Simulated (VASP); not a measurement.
Calculation: PBE GGA with D3 dispersion (Becke-Johnson damping), VASP's PBE PAW potentials (set 64) (plane waves; VASP).

VASP input:

File KPOINTS:
```
Automatic mesh
0
Gamma
9 9 1
0 0 0
```

POSCAR:
```
TiS2 monolayer
1
    3.3711337087     0.0000000000     0.0000000000
   -1.6855668543     2.9194877428    -0.0000000000
    0.0000000000     0.0000000000    19.2871547318
S Ti
2 1
Direct
  0.6666670000   0.3333330000   0.4254186764
  0.3333330000   0.6666670000   0.5745813236
  0.0000000000   0.0000000000   0.5000000000
```

INCAR:
```
ALGO=Normal
EDIFF=1E-6
EDIFFG=-0.02
ENCUT=400
GGA=PE
IBRION=2
ISIF=4
ISMEAR=1
IVDW=12
LASPH=.TRUE.
LCHARG=.FALSE.
LMAXMIX=4
LREAL=.FALSE.
LWAVE=.FALSE.
NELM=100
NSW=60
PREC=Accurate
SIGMA=0.1
SYSTEM=TiS2 monolayer
```

POTCAR, in this order: S Ti_sv (PBE.64 set). Program: vasp_std.

Output of the run:

**OSZICAR**
```
       N       E                     dE             d eps       ncg     rms          rms(c)
DAV:   1     0.161809036401E+03    0.16181E+03   -0.10336E+04   480   0.101E+03
DAV:   2    -0.137051183187E+01   -0.16318E+03   -0.16071E+03   504   0.275E+02
DAV:   3    -0.227060307907E+02   -0.21336E+02   -0.20854E+02   688   0.907E+01
DAV:   4    -0.236612324788E+02   -0.95520E+00   -0.95488E+00   520   0.180E+01
DAV:   5    -0.237282701889E+02   -0.67038E-01   -0.67037E-01   616   0.376E+00    0.149E+01
DAV:   6    -0.209654086683E+02    0.27629E+01   -0.39900E+01   528   0.523E+01    0.112E+01
DAV:   7    -0.203075344810E+02    0.65787E+00   -0.21454E+01   536   0.342E+01    0.600E+00
DAV:   8    -0.200720332649E+02    0.23550E+00   -0.57328E+00   472   0.190E+01    0.343E+00
DAV:   9    -0.199506269970E+02    0.12141E+00   -0.64377E-01   472   0.658E+00    0.108E+00
DAV:  10    -0.199407092994E+02    0.99177E-02   -0.69430E-02   544   0.193E+00    0.496E-01
DAV:  11    -0.199450674079E+02   -0.43581E-02   -0.26699E-02   544   0.117E+00    0.575E-01
DAV:  12    -0.199388039175E+02    0.62635E-02   -0.42376E-02   584   0.148E+00    0.648E-02
DAV:  13    -0.199389933943E+02   -0.18948E-03   -0.13537E-03   440   0.307E-01    0.110E-01
DAV:  14    -0.199388843613E+02    0.10903E-03   -0.11603E-03   560   0.221E-01    0.234E-02
DAV:  15    -0.199391377880E+02   -0.25343E-03   -0.32456E-04   544   0.114E-01    0.474E-02
DAV:  16    -0.199392517672E+02   -0.11398E-03   -0.12384E-04   504   0.764E-02    0.187E-02
DAV:  17    -0.199392976633E+02   -0.45896E-04   -0.77629E-06   504   0.169E-02    0.332E-03
DAV:  18    -0.199393327486E+02   -0.35085E-04   -0.35310E-06   384   0.132E-02    0.454E-03
DAV:  19    -0.199393505891E+02   -0.17840E-04   -0.57505E-06   392   0.157E-02    0.315E-03
DAV:  20    -0.199393645909E+02   -0.14002E-04   -0.92293E-07   312   0.656E-03    0.255E-03
DAV:  21    -0.199393834148E+02   -0.18824E-04   -0.13724E-06   368   0.376E-03    0.158E-03
DAV:  22    -0.199393879641E+02   -0.45493E-05   -0.15501E-07   296   0.219E-03    0.125E-03
DAV:  23    -0.199393914896E+02   -0.35255E-05   -0.19885E-07   304   0.196E-03    0.400E-04
DAV:  24    -0.199393920638E+02   -0.57420E-06   -0.22425E-08   216   0.832E-04
   1 F= -.20771076E+02 E0= -.20770670E+02  d E =-.207711E+02
       N       E                     dE             d eps       ncg     rms          rms(c)
DAV:   1    -0.199388760491E+02    0.51544E-03   -0.20634E-02   384   0.102E+00    0.114E-01
DAV:   2    -0.199389069365E+02   -0.30887E-04   -0.19160E-03   384   0.341E-01    0.835E-02
DAV:   3    -0.199388547482E+02    0.52188E-04   -0.56730E-04   488   0.202E-01    0.289E-02
DAV:   4    -0.199388428010E+02    0.11947E-04   -0.13458E-04   480   0.845E-02    0.292E-02
DAV:   5    -0.199388346133E+02    0.81877E-05   -0.42646E-05   440   0.534E-02    0.545E-03
DAV:   6    -0.199388344958E+02    0.11743E-06   -0.16963E-06   344   0.131E-02
   2 F= -.20771304E+02 E0= -.20770894E+02  d E =-.228608E-03
       N       E                     dE             d eps       ncg     rms          rms(c)
DAV:   1    -0.199378135997E+02    0.10210E-02   -0.51933E-02   384   0.161E+00    0.182E-01
DAV:   2    -0.199378894365E+02   -0.75837E-04   -0.48486E-03   384   0.542E-01    0.134E-01
DAV:   3    -0.199377558331E+02    0.13360E-03   -0.14581E-03   496   0.325E-01    0.461E-02
DAV:   4    -0.199377234517E+02    0.32381E-04   -0.35012E-04   488   0.137E-01    0.468E-02
DAV:   5    -0.199377031166E+02    0.20335E-04   -0.10725E-04   440   0.848E-02    0.876E-03
DAV:   6    -0.199377044260E+02   -0.13094E-05   -0.45520E-06   472   0.206E-02    0.412E-03
DAV:   7    -0.199377061970E+02   -0.17710E-05   -0.58390E-07   192   0.535E-03    0.158E-03
DAV:   8    -0.199377098938E+02   -0.36967E-05   -0.26741E-07   240   0.332E-03    0.626E-04
DAV:   9    -0.199377137117E+02   -0.38179E-05   -0.30446E-07   280   0.259E-03    0.752E-04
DAV:  10    -0.199377180699E+02   -0.43582E-05   -0.51827E-07   280   0.238E-03    0.405E-04
DAV:  11    -0.199377188765E+02   -0.80657E-06   -0.56447E-08   272   0.130E-03
   3 F= -.20771438E+02 E0= -.20771022E+02  d E =-.362575E-03
       N       E                     dE             d eps       ncg     rms          rms(c)
DAV:   1    -0.199373160578E+02    0.40201E-03   -0.40248E-02   384   0.225E+00    0.204E-01
DAV:   2    -0.199369912232E+02    0.32483E-03   -0.85625E-03   408   0.722E-01    0.177E-01
DAV:   3    -0.199366158534E+02    0.37537E-03   -0.32099E-03   456   0.460E-01    0.660E-02
DAV:   4    -0.199364807346E+02    0.13512E-03   -0.51090E-04   472   0.156E-01    0.332E-02
DAV:   5    -0.199364685378E+02    0.12197E-04   -0.27577E-05   456   0.418E-02    0.998E-03
DAV:   6    -0.199364659104E+02    0.26274E-05   -0.11520E-05   480   0.251E-02    0.545E-03
DAV:   7    -0.199364689025E+02   -0.29921E-05   -0.24466E-06   304   0.118E-02    0.219E-03
DAV:   8    -0.199364748396E+02   -0.59371E-05   -0.12258E-06   288   0.660E-03    0.173E-03
DAV:   9    -0.199364817476E+02   -0.69080E-05   -0.53100E-07   296   0.338E-03    0.821E-04
DAV:  10    -0.199364901770E+02   -0.84294E-05   -0.10687E-06   320   0.354E-03    0.392E-04
DAV:  11    -0.199364934010E+02   -0.32240E-05   -0.17392E-07   296   0.156E-03    0.419E-04
DAV:  12    -0.199364949365E+02   -0.15355E-05   -0.70314E-08   272   0.975E-04    0.113E-04
DAV:  13    -0.199364954242E+02   -0.48769E-06   -0.32082E-08   256   0.628E-04
   4 F= -.20771570E+02 E0= -.20771184E+02  d E =-.132028E-03
```

### OUTCAR
```
------------------------ aborting loop because EDIFF is reached ----------------------------------------
 Edisp (eV)   -0.83507
  FORCE on cell =-STRESS in cart. coord.  units (eV):
  Direction    XX          YY          ZZ          XY          YZ          ZX
  --------------------------------------------------------------------------------------
  Total      -0.12645    -0.12645    -0.08064    -0.00000     0.00000     0.00000
  in kB      -1.06729    -1.06729    -0.68066    -0.00000     0.00000     0.00000
  external pressure =       -0.94 kB  Pullay stress =        0.00 kB
  volume of cell :      189.82
      direct lattice vectors                 reciprocal lattice vectors
     3.365294738 -0.000000000 -0.000000000     0.297150793  0.171560073  0.000000000
    -1.682647369  2.914431033 -0.000000000     0.000000000  0.343120145  0.000000000
    -0.000000000 -0.000000000 19.354141415     0.000000000  0.000000000  0.051668528
  FREE ENERGIE OF THE ION-ELECTRON SYSTEM (eV)
  ---------------------------------------------------
  free  energy   TOTEN  =       -20.7715701823 eV

  energy  without entropy=      -20.7704102259  energy(sigma->0) =      -20.77118353

 reached required accuracy - stopping structural energy minimisation
```
(Selected blocks of OUTCAR.)

CONTCAR:
```
TiS2 monolayer
   1.00000000000000
     3.3652947381199616   -0.0000000000011477   -0.0000000000000000
    -1.6826473690110615    2.9144310330209242   -0.0000000000000000
    -0.0000000000000000   -0.0000000000000000   19.3541414147893320
  S               Ti
     2     1
Direct
     0.6666669999999968    0.3333330000000032    0.4257973825045993
     0.3333330000000032    0.6666669999999968    0.5742026174954008
     0.0000000000000000    0.0000000000000000    0.5000000000000000
```

The cell holds a wide vacuum, so values per volume refer to the whole cell.

The cell is a sheet with vacuum, built from a generated structure.
